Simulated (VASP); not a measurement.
All values below come from PBE GGA, VASP's PBE PAW potentials (set 64) (plane waves; VASP).

VASP input:

### POSCAR
```
Ga
4.3581360
  0.5081989181  -0.8612397594   0.0000000000
  0.5081989181   0.8612397594   0.0000000000
  0.0000000000   0.0000000000   1.0186465039
Ga
4
Cart
  0.5081989181   0.5944276819   0.9361361371
  0.5081989181   0.2668120775   0.4268128851
  0.5081989181  -0.2668120775   0.5918336188
  0.5081989181  -0.5944276819   0.0825103668
```

**INCAR**
```
SYSTEM = Ga
PREC = Accurate; ENCUT = 300; LREAL = F
LASPH = T
EDIFF = 1E-6; NELM = 100; ALGO = Normal
LMAXMIX = 4
ISMEAR = -1; SIGMA = 0.1
GGA = PE
ISIF = 2
LWAVE = F; LCHARG = F
```

File KPOINTS:
```
Automatic mesh
0
Gamma
4 4 4
0 0 0
```

POTCAR, in this order: Ga_d (PBE.64 set). Program: vasp_std.

Output of the run:

### OSZICAR
```
       N       E                     dE             d eps       ncg     rms          rms(c)
DAV:   1     0.296006455709E+03    0.29601E+03   -0.19343E+04  1332   0.237E+03
DAV:   2     0.197341461112E+02   -0.27627E+03   -0.27202E+03  1400   0.455E+02
DAV:   3    -0.109078296961E+02   -0.30642E+02   -0.30490E+02  1400   0.129E+02
DAV:   4    -0.116882350269E+02   -0.78041E+00   -0.77880E+00  1520   0.244E+01
DAV:   5    -0.117035023604E+02   -0.15267E-01   -0.15267E-01  1492   0.331E+00    0.267E+00
DAV:   6    -0.116191952456E+02    0.84307E-01   -0.21849E-01  1583   0.674E+00    0.147E+00
DAV:   7    -0.116016759913E+02    0.17519E-01   -0.64595E-02  1842   0.293E+00    0.321E-01
DAV:   8    -0.116002848044E+02    0.13912E-02   -0.15026E-02  1421   0.142E+00    0.480E-02
DAV:   9    -0.116004342105E+02   -0.14941E-03   -0.10354E-03  1487   0.355E-01    0.257E-02
DAV:  10    -0.116004440169E+02   -0.98064E-05   -0.22388E-04  1498   0.175E-01    0.591E-03
DAV:  11    -0.116004441786E+02   -0.16165E-06   -0.39486E-05  1514   0.802E-02    0.445E-03
DAV:  12    -0.116004438839E+02    0.29471E-06   -0.67274E-06  1500   0.294E-02
   1 F= -.11600444E+02 E0= -.11583288E+02  d E =-.343109E-01
```

OUTCAR:
```
------------------------ aborting loop because EDIFF is reached ----------------------------------------
  FORCE on cell =-STRESS in cart. coord.  units (eV):
  Direction    XX          YY          ZZ          XY          YZ          ZX
  --------------------------------------------------------------------------------------
  Total        3.1918639      3.0664275      1.8003336      0.0000000      0.0000000      0.0000000
  in kB       69.2853341     66.5625029     39.0795847      0.0000000      0.0000000      0.0000000
  external PRESSURE =      58.3091406 kB  Pullay stress =       0.0000000 kB
  volume of cell :       73.81
      direct lattice vectors                 reciprocal lattice vectors
     2.214800000 -3.753400000  0.000000000     0.225754018 -0.133212554  0.000000000
     2.214800000  3.753400000  0.000000000     0.225754018  0.133212554  0.000000000
     0.000000000  0.000000000  4.439400000     0.000000000  0.000000000  0.225255665
 POSITION                                       TOTAL-FORCE (eV/Angst)
 -----------------------------------------------------------------------------------
      2.21480      2.59060      4.07981         0.000000     -0.224145     -0.068893
      2.21480      1.16280      1.86011         0.000000      0.224145     -0.068893
      2.21480     -1.16280      2.57929         0.000000     -0.224145      0.068893
      2.21480     -2.59060      0.35959         0.000000      0.224145      0.068893
 -----------------------------------------------------------------------------------
    total drift:                                0.000000     -0.000000      0.000000
  FREE ENERGIE OF THE ION-ELECTRON SYSTEM (eV)
  ---------------------------------------------------
  free  energy   TOTEN  =       -11.6004438839 eV

  energy  without entropy=      -11.5661330336  energy(sigma->0) =      -11.58328846
```
(Selected blocks of OUTCAR.)

### OUTCAR
```
 val. band max:        5.5834992514   @ k =   0.0000   0.0000   0.5000

 cond. band min:       5.6290842885   @ k =   0.2500   0.2500   0.0000


 Fermi energy:         5.6165377058

 k-point     1 :       0.0000    0.0000    0.0000
  band No.  band energies     occupation
      1      -9.6684      2.00000
      2      -9.6640      2.00000
      3      -9.6341      2.00000
      4      -9.6108      2.00000
      5      -9.5759      2.00000
      6      -9.5502      2.00000
      7      -9.4909      2.00000
      8      -9.4222      2.00000
      9      -9.4029      2.00000
     10      -9.3751      2.00000
     11      -9.3733      2.00000
     12      -9.3616      2.00000
     13      -9.3556      2.00000
     14      -9.3116      2.00000
     15      -9.2803      2.00000
     16      -9.2211      2.00000
     17      -9.1628      2.00000
     18      -9.1453      2.00000
     19      -9.1227      2.00000
     20      -9.0283      2.00000
     21      -5.8947      2.00000
     22       1.2943      2.00000
     23       1.7406      2.00000
     24       3.7798      2.00000
     25       3.9959      2.00000
     26       4.7200      1.99974
     27       6.4752      0.00037
     28       6.5992      0.00011
     29       6.6430      0.00007
     30      10.9694      0.00000
     31      11.1773      0.00000

 k-point     2 :       0.2500    0.0000    0.0000
  band No.  band energies     occupation
      1      -9.6691      2.00000
      2      -9.6501      2.00000
      3      -9.6410      2.00000
      4      -9.6276      2.00000
      5      -9.5612      2.00000
      6      -9.5229      2.00000
      7      -9.5133      2.00000
      8      -9.4908      2.00000
      9      -9.4496      2.00000
     10      -9.4134      2.00000
     11      -9.3572      2.00000
     12      -9.3201      2.00000
     13      -9.2980      2.00000
     14      -9.2717      2.00000
     15      -9.2434      2.00000
     16      -9.1988      2.00000
     17      -9.1753      2.00000
...
```

At this cut-off the stress carries a Pulay error, which pulls relaxed volumes low.

The structure is alpha-Ga with its lattice scaled by 0.98, so its volume is 5.9 % below that of the unscaled cell. Neither cell nor atoms were relaxed at this level. The k-mesh is coarse (spacing up to 0.41 per Å, 2π included), so the numbers may not be converged in it.
